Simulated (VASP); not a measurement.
# SrCNO (P1) in VASP: single point with r2SCAN

Aim: the single point of SrCNO with r2SCAN.

Program: VASP 6.6.1. These are calculated values, not measurements. Logs are shortened: lines on timing, memory, paths and dates and some standing lists are left out, and cuts for length are marked.

### 1 The crystal as given

The typed cell holds 4 atoms: a = 3.900 Å, b = 4.190 Å, c = 4.320 Å, α = 79.24°, β = 110.93°, γ = 117.35°.

The cell was built by a generator and needn't be a form met in nature.

### 2 Single point, r2SCAN

File POSCAR:

```
SrCNO
1.0
    1.4222142078     -3.6314883473      0.0078649204
   -0.3832540781      1.9094283980     -3.7097593060
    3.1862416137      2.9055929940      0.2554381328
Sr O C N
1 1 1 1
Direct
    0.5035946670      0.5101142879      0.5387600620
    0.8888360902      0.1434999138      0.7153254127
    0.0740993557      0.0545243517      1.0104698222
   -0.0096091129      0.7774104467      0.1882527031
```

File INCAR.step1:

```
PREC = Accurate
ENCUT = 520
ISMEAR = -1
SIGMA = 0.1
LREAL = F
LASPH = T
NELM = 100
NBANDS = 20
GGA = PE
ALGO = Normal
EDIFF = 1E-4
LWAVE = T
LCHARG = F
```

File INCAR.step2:

```
PREC = Accurate
ENCUT = 520
EDIFF = 1E-7
ISMEAR = -1
SIGMA = 0.1
LREAL = F
LASPH = T
NELM = 100
ALGO = Normal
ISIF = 2
LWAVE = F
LCHARG = F
METAGGA = R2SCAN
LMIXTAU = T
NBANDS = 20
ISTART = 1
```

File KPOINTS:

```
Automatic mesh
0
Gamma
  5 5 3
  0.5 0.5 0.5
```

Potentials or basis: VASP PAW PBE potentials, release 64 (Sr_sv, O, C, N).

Command:

```
$ cat potpaw_PBE.64/Sr_sv/POTCAR potpaw_PBE.64/O/POTCAR potpaw_PBE.64/C/POTCAR potpaw_PBE.64/N/POTCAR > POTCAR
$ cp INCAR.step1 INCAR
$ mpirun -np 1 vasp_std > vasp.out
$ cp INCAR.step2 INCAR
$ mpirun -np 1 vasp_std > vasp.out
```

OUTCAR:

```text
PREC = Accurate
   ENCUT = 520
   EDIFF = 1E-7
   ISMEAR = -1
   LREAL = F
   LASPH = T
   NELM = 100
   ISIF = 2
   METAGGA = R2SCAN
   ISTART = 1

 ion  position               nearest neighbor table
   1  0.504  0.510  0.539-   2 2.46   2 2.48   2 2.48   4 2.57   4 2.61   3 2.76   3 2.85   4 2.85
                             3 2.94   4 3.11   3 3.46   3 3.47   3 3.52
   2  0.889  0.143  0.715-   3 1.30   1 2.46   1 2.48   1 2.48
   3  0.074  0.055  0.010-   4 1.24   2 1.30   1 2.76   1 2.85   1 2.94   1 3.46   1 3.47   1 3.52

   4  0.990  0.777  0.188-   3 1.24   1 2.57   1 2.61   1 2.85   1 3.11

  LATTYP: Found a triclinic cell.
 ALAT       =     4.1898824093
 B/A-ratio  =     1.7764128512
 C/A-ratio  =     1.6170942776
 COS(alpha) =     0.0108389240
 COS(beta)  =     0.3835238628
 COS(gamma) =     0.8850985974

  Lattice vectors:

 A1 = (   0.3832540781,  -1.9094283980,   3.7097593060)
 A2 = (  -0.6557060516,  -0.1873684487,   7.4116536916)
 A3 = (  -1.7640274059,  -6.5370813413,  -0.2475732124)

Analysis of symmetry for initial positions (statically):
=====================================================================
 Subroutine PRICEL returns:
 Original cell was already a primitive cell.

 Routine SETGRP: Setting up the symmetry group for a
 triclinic supercell.

 Subroutine GETGRP returns: Found  1 space group operations
 (whereof  1 operations were pure point group operations)
 out of a pool of  2 trial point group operations.

The static configuration has the point symmetry C_1 .

Analysis of symmetry for dynamics (positions and initial velocities):
=====================================================================
 Subroutine PRICEL returns:
 Original cell was already a primitive cell.

 Routine SETGRP: Setting up the symmetry group for a
 triclinic supercell.

 Subroutine GETGRP returns: Found  1 space group operations
 (whereof  1 operations were pure point group operations)
 out of a pool of  2 trial point group operations.

The dynamic configuration has the point symmetry C_1 .

 Subroutine INISYM returns: Found  1 space group operations
 (whereof  1 operations are pure point group operations),
 and found     1 'primitive' translations

----------------------------------------------------------------------------------------

                                     Primitive cell

  volume of cell :      58.5365

[... 91 lines left out ...]
   NELM   =    100;   NELMIN=  2; NELMDL=  0     # of ELM steps
   EDIFF  = 0.1E-06   stopping-criterion for ELM
   LREAL  =      F    real-space projection
   EDIFFG = 0.1E-05   stopping-criterion for IOM
   NSW    =      0    number of steps for IOM
   IBRION =     -1    ionic relax: 0-MD 1-quasi-New 2-CG
   NFREE  =      0    steps in history (QN), initial steepest desc. (CG)
   ISIF   =      2    stress and relaxation
   ISYM   =      2    0-nonsym 1-usesym 2-fastsym
   POTIM  = 0.5000    time-step for ionic-motion
   TEBEG  =    0.0;   TEEND  =   0.0 temperature during run
   PSTRESS=    0.0 pullay stress
   NELECT =      25.0000    total number of electrons
   NUPDOWN=      -1.0000    fix difference up-down
   EMIN   =  10.00;   EMAX   =-10.00  energy-range for DOS
   EFERMI =   0.00;   METHOD = LEGACY
   ISMEAR =    -1;   SIGMA  =   0.10  broadening in eV -4-tet -1-fermi 0-gaus
   EFERMI_NEDOS =   21; number of points for ismear=-14 and -15
   IALGO  =     38    algorithm
   IMIX   =      4    mixing-type and parameters
     AMIX     =   0.40;   BMIX     =  1.00
     AMIX_MAG =   1.60;   BMIX_MAG =  1.00
  volume/ion in A,a.u.               =      14.63        98.76
  Fermi-wavevector in a.u.,A,eV,Ry     =   1.232856  2.329761 20.679967  1.519935
  Thomas-Fermi vector in A             =   2.367610
   LORBIT       =      0    0 simple, 1 ext, 2 COOP (PROOUT), +10 PAW based schemes
   METAGGA = R2SCAN    functional components
   LHFCALC =     F    Hartree Fock is set to
   AEXX    =    0.0000 exact exchange contribution
   IVDW    =     0    specifies the selected vdW correction
   LEPSILON=     F    determine dielectric tensor
   LRPA    =     F    only Hartree local field effects (RPA)
 non-spin polarized calculation
  energy-cutoff  :      520.00
  volume of cell :       58.54
 maximum number of plane-waves:      1595
 NGX is ok and might be reduce to    30
   NGX = 15   NGY = 15   NGZ = 17

 number of electron      25.0000001 magnetization

 Free energy of the ion-electron system (eV)
  ---------------------------------------------------
  ext. energy  EPLUGINS =         0.00000000
  ---------------------------------------------------
  free energy    TOTEN  =       -44.58812950 eV

  energy without entropy =      -44.55374038  energy(sigma->0) =      -44.57093494

 E-fermi :   3.6609     XC(G=0): -10.1082

 val. band max:        3.6206966178   @ k =   0.5000   0.5000   0.5000
 cond. band min:       3.6629673720   @ k =   0.5000  -0.3000   0.1667
 fundamental gap:      0.0422707542
 Fermi energy:         3.6609013462

 k-point     1 :       0.1000    0.1000    0.1667
  band No.  band energies     occupation
      1     -32.6428      2.00000
      2     -20.5867      2.00000
      3     -15.9228      2.00000
      4     -14.0405      2.00000
      5     -13.9799      2.00000
      6     -13.8098      2.00000
[... 541 lines left out ...]
     19      11.4485      0.00000
     20      12.1039      0.00000

 [... further k-points ...]

------------------------ aborting loop because EDIFF is reached ----------------------------------------

  FORCE on cell =-STRESS in cart. coord.  units (eV):
  Direction    XX          YY          ZZ          XY          YZ          ZX
  --------------------------------------------------------------------------------------
  -------------------------------------------------------------------------------------
  Total        2.3602586      1.9202904      2.2271691      0.0370123      0.0737742      0.2569650
  in kB       64.6015670     52.5593962     60.9588356      1.0130468      2.0192391      7.0332732
  external PRESSURE =      59.3732663 kB  Pullay stress =       0.0000000 kB

 VOLUME and BASIS-vectors are now :
 -----------------------------------------------------------------------------
  energy-cutoff  :      520.00
  volume of cell :       58.54
      direct lattice vectors                 reciprocal lattice vectors
     1.422214208 -3.631488347  0.007864920     0.192474473 -0.200255941 -0.122957036
    -0.383254078  1.909428398 -3.709759306     0.016237255  0.005778069 -0.268262737
     3.186241614  2.905592994  0.255438133     0.229889366  0.090081465  0.022615503

 POSITION                                       TOTAL-FORCE (eV/Angst)
 -----------------------------------------------------------------------------------
      2.23734      0.71065     -1.75082        -0.017568     -0.004808      0.012904
      3.48832     -0.87535     -0.34264        -0.288553      0.007717     -0.114872
      0.11785     -0.13456     -0.19902         0.189362     -0.052724     -0.095631
      1.71042     -1.56520     -2.82813         0.116759      0.049815      0.197599
 -----------------------------------------------------------------------------------
    total drift:                                0.000685     -0.000315      0.000798

  FREE ENERGIE OF THE ION-ELECTRON SYSTEM (eV)
  ---------------------------------------------------
  free  energy   TOTEN  =       -44.5881294955 eV

  energy  without entropy=      -44.5537403769  energy(sigma->0) =      -44.57093494
```

OUTCAR.step1:

```text
PREC = Accurate
   ENCUT = 520
   ISMEAR = -1
   LREAL = F
   LASPH = T
[... 787 lines left out ...]
      2.23734      0.71065     -1.75082        -0.082948     -0.035065      0.009312
      3.48832     -0.87535     -0.34264        -0.485508     -0.006763     -0.216840
      0.11785     -0.13456     -0.19902         0.223222     -0.082974     -0.317634
      1.71042     -1.56520     -2.82813         0.345234      0.124803      0.525162
 -----------------------------------------------------------------------------------
    total drift:                               -0.002716     -0.001062     -0.000850

  FREE ENERGIE OF THE ION-ELECTRON SYSTEM (eV)
  ---------------------------------------------------
  free  energy   TOTEN  =       -28.0742285577 eV

  energy  without entropy=      -28.0380050806  energy(sigma->0) =      -28.05611682
```

OSZICAR.step1:

```text
N       E                     dE             d eps       ncg     rms          rms(c)
DAV:   1     0.121757631037E+03    0.12176E+03   -0.12524E+04  1520   0.112E+03
DAV:   2    -0.223974806696E+02   -0.14416E+03   -0.14054E+03  1932   0.265E+02
DAV:   3    -0.306521514311E+02   -0.82547E+01   -0.81777E+01  2376   0.586E+01
DAV:   4    -0.307807461440E+02   -0.12859E+00   -0.12833E+00  2132   0.614E+00
DAV:   5    -0.307829921758E+02   -0.22460E-02   -0.22458E-02  2136   0.712E-01    0.186E+01
DAV:   6    -0.282262898436E+02    0.25567E+01   -0.10903E+01  1748   0.176E+01    0.147E+01
DAV:   7    -0.280824372973E+02    0.14385E+00   -0.87338E-01  2108   0.547E+00    0.837E+00
DAV:   8    -0.280737931927E+02    0.86441E-02   -0.24619E-01  1784   0.345E+00    0.146E+00
DAV:   9    -0.280721534462E+02    0.16397E-02   -0.42566E-02  1888   0.151E+00    0.308E-01
DAV:  10    -0.280734366760E+02   -0.12832E-02   -0.61988E-03  1828   0.495E-01    0.151E-01
DAV:  11    -0.280740754305E+02   -0.63875E-03   -0.18979E-03  1912   0.309E-01    0.730E-02
DAV:  12    -0.280742015525E+02   -0.12612E-03   -0.62885E-04  1796   0.170E-01    0.178E-02
DAV:  13    -0.280742285577E+02   -0.27005E-04   -0.73534E-05  1396   0.558E-02
   1 F= -.28074229E+02 E0= -.28056117E+02  d E =-.362235E-01
```

Wall time 2.4 min (1 thread of Intel Xeon Platinum 8259CL at 2.50GHz (Skylake/Cascade Lake), shared host); peak memory 0.21 GiB.

What came out:

```yaml
Free_energy: -44.5881 eV
Pressure: 5.9 GPa
Largest_force: 0.311 eV/Å
Band_gap_on_the_k_mesh: none (metal or under the smearing width)
```

Forces on the atoms (eV/Å):
```
Sr  -0.018 -0.005  0.013
O   -0.289  0.008 -0.115
C    0.189 -0.053 -0.096
N    0.117  0.050  0.198
```

Stress tensor (GPa, compression positive):
```
6.46 0.10 0.70
0.10 5.26 0.20
0.70 0.20 6.10
```

Caveat: the k mesh is coarse (spacing up to 0.52 Å⁻¹), so the values aren't converged; the standard files for N, O and F lose accuracy on very short bonds; the PAW data sets were made with another functional, which shifts forces and pressure a little; an odd number of electrons without spin polarisation forces a metal; a magnetic or distorted state may lie lower.
